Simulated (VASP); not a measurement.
# CsPbCl3 (P-4m2) in VASP: single point with PBEsol

Aim: the single point of CsPbCl3 with PBEsol.

All numbers are computed with VASP 6.6.1; they aren't measurements. Logs are shortened: lines on timing, memory, paths and dates and some standing lists are left out, and cuts for length are marked.

## 1. The cell of the first run

The structure is tetragonal, space group P-4m2 (No. 115). The conventional cell has a = 5.626 Å, b = 5.626 Å, c = 5.626 Å, α = 90.00°, β = 90.00°, γ = 90.00°. Cs (site symmetry -4m2) has 12 Cl at 3.95 to 4.01 Å and 8 Pb at 4.87 Å within 5.2 Å. Within 3.7 Å of Pb (site symmetry -4m2) lie 6 Cl at 2.81 Å. Within 3.7 Å of Cl (site symmetry 2mm) lie 2 Pb at 2.81 Å. Cl (site symmetry -4m2) has 2 Pb at 2.81 Å within 3.7 Å.

## 2. Single point, PBEsol

Contents of INCAR:

```
SYSTEM = CsPbCl3
PREC = Accurate ; ENCUT = 520
EDIFF = 1E-6 ; ISMEAR = 0
SIGMA = 0.02 ; LREAL = .False.
LASPH = .True. ; NELM = 100
ALGO = Normal ; ISIF = 2
LWAVE = .False. ; LCHARG = .False.
GGA = PS ; NBANDS = 30
```

Contents of KPOINTS:

```
regular mesh
0
Gamma
  4 4 4
  0 0 0
```

Contents of POSCAR:

```
CsPbCl3
1.0
    5.6255042697      0.0000000000      0.0000000000
    0.0000000000      5.6255042697      0.0000000000
    0.0000000000      0.0000000000      5.6255042697
Cs Pb Cl
1 1 3
Direct
    0.0000000000      0.0000000000      0.0000000000
    0.5000000000      0.5000000000      0.5000000000
    0.5000000000      0.4928895263      0.0000000000
    0.5000000000      0.0000000000      0.5000000000
    0.0000000000      0.5071104737      0.5000000000
```

Potentials or basis: VASP PAW PBE potentials, release 64 (Cs_sv, Pb_d, Cl).

Command:

```
$ cat potpaw_PBE.64/Cs_sv/POTCAR potpaw_PBE.64/Pb_d/POTCAR potpaw_PBE.64/Cl/POTCAR > POTCAR
$ mpirun -np 1 vasp_std > vasp.out
```

OUTCAR:

```text
SYSTEM = CsPbCl3
   PREC = Accurate
   ENCUT = 520
   EDIFF = 1E-6
   ISMEAR = 0
   LREAL = .False.
   LASPH = .True.
   NELM = 100
   ISIF = 2
   GGA = PS

 ion  position               nearest neighbor table
   1  0.000  0.000  0.000-
   2  0.500  0.500  0.500-   4 2.81   4 2.81   5 2.81   3 2.81   3 2.81   5 2.81
   3  0.500  0.493  0.000-   2 2.81   2 2.81
   4  0.500  0.000  0.500-   2 2.81   2 2.81
   5  0.000  0.507  0.500-   2 2.81   2 2.81

  LATTYP: Found a simple cubic cell.
 ALAT       =     5.6255042697

  Lattice vectors:

 A1 = (   5.6255042697,   0.0000000000,   0.0000000000)
 A2 = (   0.0000000000,   5.6255042697,   0.0000000000)
 A3 = (   0.0000000000,   0.0000000000,   5.6255042697)

Analysis of symmetry for initial positions (statically):
=====================================================================
 Subroutine PRICEL returns:
 Original cell was already a primitive cell.

 Routine SETGRP: Setting up the symmetry group for a
 simple cubic supercell.

 Subroutine GETGRP returns: Found  8 space group operations
 (whereof  8 operations were pure point group operations)
 out of a pool of 48 trial point group operations.

The static configuration has the point symmetry D_2d.

Analysis of symmetry for dynamics (positions and initial velocities):
=====================================================================
 Subroutine PRICEL returns:
 Original cell was already a primitive cell.

 Routine SETGRP: Setting up the symmetry group for a
 simple cubic supercell.

 Subroutine GETGRP returns: Found  8 space group operations
 (whereof  8 operations were pure point group operations)
 out of a pool of 48 trial point group operations.

The dynamic configuration has the point symmetry D_2d.

 Subroutine INISYM returns: Found  8 space group operations
 (whereof  8 operations are pure point group operations),
 and found     1 'primitive' translations

----------------------------------------------------------------------------------------

                                     Primitive cell

  volume of cell :     178.0264

  direct lattice vectors                    reciprocal lattice vectors
     5.625504270  0.000000000  0.000000000     0.177761842  0.000000000  0.000000000
     0.000000000  5.625504270  0.000000000     0.000000000  0.177761842  0.000000000
     0.000000000  0.000000000  5.625504270     0.000000000  0.000000000  0.177761842

  length of vectors
     5.625504270  5.625504270  5.625504270     0.177761842  0.177761842  0.177761842

  position of ions in fractional coordinates (direct lattice)
     0.000000000  0.000000000  0.000000000
     0.500000000  0.500000000  0.500000000
     0.500000000  0.492889526  0.000000000
     0.500000000  0.000000000  0.500000000
     0.000000000  0.507110474  0.500000000

  ion indices of the primitive-cell ions
   primitive index   ion index
                 1           1
                 2           2
                 3           3
                 4           4
                 5           5

----------------------------------------------------------------------------------------

 KPOINTS: regular mesh

Automatic generation of k-mesh.
 Grid dimensions read from file:
 generate k-points for:    4    4    4

 Generating k-lattice:

  Cartesian coordinates                     Fractional coordinates (reciprocal lattice)
     0.044440460  0.000000000  0.000000000     0.250000000  0.000000000  0.000000000
     0.000000000  0.044440460  0.000000000     0.000000000  0.250000000  0.000000000
     0.000000000  0.000000000  0.044440460     0.000000000  0.000000000  0.250000000

  Length of vectors
     0.044440460  0.044440460  0.044440460

  Shift w.r.t. Gamma in fractional coordinates (k-lattice)
     0.000000000  0.000000000  0.000000000

 Subroutine IBZKPT returns following result:
 ===========================================

 Found     18 irreducible k-points:

 Following reciprocal coordinates:
            Coordinates               Weight
  0.000000  0.000000  0.000000      1.000000
  0.250000  0.000000  0.000000      4.000000
  0.000000  0.250000  0.000000      2.000000
  0.500000  0.000000  0.000000      2.000000
  0.000000  0.500000  0.000000      1.000000
  0.250000  0.250000  0.000000      8.000000
[... 10 lines left out ...]
  0.500000  0.250000  0.500000      2.000000
  0.500000  0.500000  0.500000      1.000000
   k-points           NKPTS =     18   k-points in BZ     NKDIM =     18   number of bands    NBANDS=     30
   number of dos      NEDOS =    301   number of ions     NIONS =      5
   total plane-waves  NPLWV =  74088
   dimension x,y,z NGX =    42 NGY =   42 NGZ =   42
   dimension x,y,z NGXF=    84 NGYF=   84 NGZF=   84
   ions per type =               1   1   3
   NGX,Y,Z   is equivalent  to a cutoff of  12.41, 12.41, 12.41 a.u.
   NGXF,Y,Z  is equivalent  to a cutoff of  24.82, 24.82, 24.82 a.u.
 SYSTEM =  CsPbCl3
   PREC   = accura    normal or accurate (medium, high low for compatibility)
   ISTART =      0    job   : 0-new  1-cont  2-samecut
   ICHARG =      2    charge: 1-file 2-atom 10-const
   ISPIN  =      1    spin polarized calculation?
   LNONCOLLINEAR =      F non collinear calculations
   LSORBIT =      F    spin-orbit coupling
   LASPH  =      T    aspherical Exc in radial PAW
   ENCUT  =  520.0 eV  38.22 Ry    6.18 a.u.  10.46 10.46 10.46*2*pi/ulx,y,z
   NELM   =    100;   NELMIN=  2; NELMDL= -5     # of ELM steps
   EDIFF  = 0.1E-05   stopping-criterion for ELM
   LREAL  =      F    real-space projection
   EDIFFG = 0.1E-04   stopping-criterion for IOM
   NSW    =      0    number of steps for IOM
   IBRION =     -1    ionic relax: 0-MD 1-quasi-New 2-CG
   NFREE  =      0    steps in history (QN), initial steepest desc. (CG)
   ISIF   =      2    stress and relaxation
   ISYM   =      2    0-nonsym 1-usesym 2-fastsym
   POTIM  = 0.5000    time-step for ionic-motion
   TEBEG  =    0.0;   TEEND  =   0.0 temperature during run
   PSTRESS=    0.0 pullay stress
   NELECT =      44.0000    total number of electrons
   NUPDOWN=      -1.0000    fix difference up-down
   EMIN   =  10.00;   EMAX   =-10.00  energy-range for DOS
   EFERMI =   0.00;   METHOD = LEGACY
   ISMEAR =     0;   SIGMA  =   0.02  broadening in eV -4-tet -1-fermi 0-gaus
   EFERMI_NEDOS =   21; number of points for ismear=-14 and -15
   IALGO  =     38    algorithm
   IMIX   =      4    mixing-type and parameters
     AMIX     =   0.40;   BMIX     =  1.00
     AMIX_MAG =   1.60;   BMIX_MAG =  1.00
  volume/ion in A,a.u.               =      35.61       240.28
  Fermi-wavevector in a.u.,A,eV,Ry     =   1.027380  1.941466 14.361069  1.055509
  Thomas-Fermi vector in A             =   2.161321
   LORBIT       =      0    0 simple, 1 ext, 2 COOP (PROOUT), +10 PAW based schemes
   GGA     = PS    functional components
   LHFCALC =     F    Hartree Fock is set to
   AEXX    =    0.0000 exact exchange contribution
   IVDW    =     0    specifies the selected vdW correction
   LEPSILON=     F    determine dielectric tensor
   LRPA    =     F    only Hartree local field effects (RPA)
 non-spin polarized calculation
 Gauss-broadening in eV      SIGMA  =   0.02
  energy-cutoff  :      520.00
  volume of cell :      178.03
 maximum number of plane-waves:      4828
 NGX is ok and might be reduce to    42
   NGX = 21   NGY = 21   NGZ = 21

 number of electron      44.0000012 magnetization

 Free energy of the ion-electron system (eV)
  ---------------------------------------------------
  ext. energy  EPLUGINS =         0.00000000
  ---------------------------------------------------
  free energy    TOTEN  =       -18.35952238 eV

  energy without entropy =      -18.35952238  energy(sigma->0) =      -18.35952238

 E-fermi :   1.7060     XC(G=0):  -7.9597

 val. band max:        1.5721662874   @ k =   0.5000   0.5000   0.5000
 cond. band min:       3.4251932499   @ k =   0.5000   0.5000   0.5000
 fundamental gap:      1.8530269625
 Fermi energy:         1.7059870780

 k-point     1 :       0.0000    0.0000    0.0000
  band No.  band energies     occupation
      1     -19.7125      2.00000
      2     -15.1517      2.00000
      3     -15.1516      2.00000
      4     -14.9148      2.00000
      5     -14.9147      2.00000
      6     -14.9147      2.00000
[... 22 lines left out ...]
     29       7.6491      0.00000
     30       7.6529      0.00000

 k-point     2 :       0.2500    0.0000    0.0000
  band No.  band energies     occupation
      1     -19.7114      2.00000
      2     -15.1516      2.00000
      3     -15.1023      2.00000
      4     -14.9155      2.00000
      5     -14.9155      2.00000
      6     -14.9147      2.00000
[... 22 lines left out ...]
     29       6.9735      0.00000
     30       7.8315      0.00000

 k-point     3 :       0.0000    0.2500    0.0000
  band No.  band energies     occupation
      1     -19.7114      2.00000
      2     -15.1515      2.00000
      3     -15.1022      2.00000
      4     -14.9154      2.00000
      5     -14.9154      2.00000
      6     -14.9148      2.00000
[... 22 lines left out ...]
     29       6.9610      0.00000
     30       7.8308      0.00000

 k-point     4 :       0.5000    0.0000    0.0000
  band No.  band energies     occupation
      1     -19.7104      2.00000
      2     -15.1514      2.00000
      3     -15.0509      2.00000
      4     -14.9163      2.00000
      5     -14.9162      2.00000
      6     -14.9147      2.00000
[... 418 lines left out ...]
     29       7.3768      0.00000
     30       7.8123      0.00000

 k-point    17 :       0.5000    0.2500    0.5000
  band No.  band energies     occupation
      1     -19.7079      2.00000
      2     -15.0463      2.00000
      3     -14.9827      2.00000
      4     -14.9177      2.00000
      5     -14.9170      2.00000
      6     -14.9170      2.00000
[... 22 lines left out ...]
     29       7.3753      0.00000
     30       7.8103      0.00000

 k-point    18 :       0.5000    0.5000    0.5000
  band No.  band energies     occupation
      1     -19.7071      2.00000
      2     -14.9827      2.00000
      3     -14.9827      2.00000
      4     -14.9177      2.00000
      5     -14.9177      2.00000
      6     -14.9177      2.00000
[... 22 lines left out ...]
     29       7.1385      0.00000
     30       8.3876      0.00000

------------------------ aborting loop because EDIFF is reached ----------------------------------------

  FORCE on cell =-STRESS in cart. coord.  units (eV):
  Direction    XX          YY          ZZ          XY          YZ          ZX
  --------------------------------------------------------------------------------------
  -------------------------------------------------------------------------------------
  Total       -0.0485020     -0.0402165     -0.0485020      0.0000000      0.0000000      0.0000000
  in kB       -0.4365015     -0.3619345     -0.4365015      0.0000000      0.0000000      0.0000000
  external PRESSURE =      -0.4116458 kB  Pullay stress =       0.0000000 kB

 VOLUME and BASIS-vectors are now :
 -----------------------------------------------------------------------------
  energy-cutoff  :      520.00
  volume of cell :      178.03
      direct lattice vectors                 reciprocal lattice vectors
     5.625504270  0.000000000  0.000000000     0.177761842  0.000000000  0.000000000
     0.000000000  5.625504270  0.000000000     0.000000000  0.177761842  0.000000000
     0.000000000  0.000000000  5.625504270     0.000000000  0.000000000  0.177761842

 POSITION                                       TOTAL-FORCE (eV/Angst)
 -----------------------------------------------------------------------------------
      0.00000      0.00000      0.00000         0.000000      0.000000     -0.000000
      2.81275      2.81275      2.81275        -0.000000      0.000000     -0.000000
      2.81275      2.77275      0.00000         0.000000     -0.000479     -0.000000
      2.81275      0.00000      2.81275         0.000000      0.000000     -0.000000
      0.00000      2.85275      2.81275        -0.000000      0.000479      0.000000
 -----------------------------------------------------------------------------------
    total drift:                                0.000000     -0.000000      0.000000

  FREE ENERGIE OF THE ION-ELECTRON SYSTEM (eV)
  ---------------------------------------------------
  free  energy   TOTEN  =       -18.3595223817 eV

  energy  without entropy=      -18.3595223817  energy(sigma->0) =      -18.35952238
```

It took 47 s on 1 thread of Intel Xeon 6975P-C (Granite Rapids), shared host; peak memory 0.3 GiB.

Results:

* Free energy: -18.3595 eV
* Pressure: 0.0 GPa
* Band gap on the k mesh: 1.85 eV

Levels at points of the mesh, in eV from the valence-band top:
| k point | band 18 | band 19 | band 20 | band 21 | band 22 | band 23 | band 24 | band 25 | band 26 | band 27 |
| --- | --- | --- | --- | --- | --- | --- | --- | --- | --- | --- |
| (0.00, 0.00, 0.00) | -2.55 | -2.55 | -2.44 | -2.44 | -2.44 | 3.27 | 4.28 | 4.29 | 5.18 | 5.18 |
| (0.50, 0.00, 0.00) | -2.65 | -2.63 | -2.55 | -2.55 | -1.65 | 2.94 | 4.65 | 5.20 | 5.25 | 5.25 |
| (0.00, 0.50, 0.00) | -2.65 | -2.65 | -2.55 | -2.55 | -1.65 | 2.94 | 4.65 | 5.20 | 5.26 | 5.26 |
| (0.50, 0.50, 0.00) | -2.74 | -2.74 | -2.67 | -2.13 | -0.80 | 2.44 | 2.44 | 4.86 | 5.37 | 5.72 |
| (0.50, 0.00, 0.50) | -2.74 | -2.74 | -2.68 | -2.13 | -0.80 | 2.44 | 2.44 | 4.87 | 5.37 | 5.72 |
| (0.50, 0.50, 0.50) | -2.67 | -2.12 | -2.12 | -2.12 | 0.00 | 1.85 | 1.85 | 1.86 | 5.05 | 5.57 |

Caveat: the PAW data sets were made with another functional, which shifts forces and pressure a little; spin-orbit coupling is left out, which moves the levels of the heavy elements. A k mesh can miss the band edges.
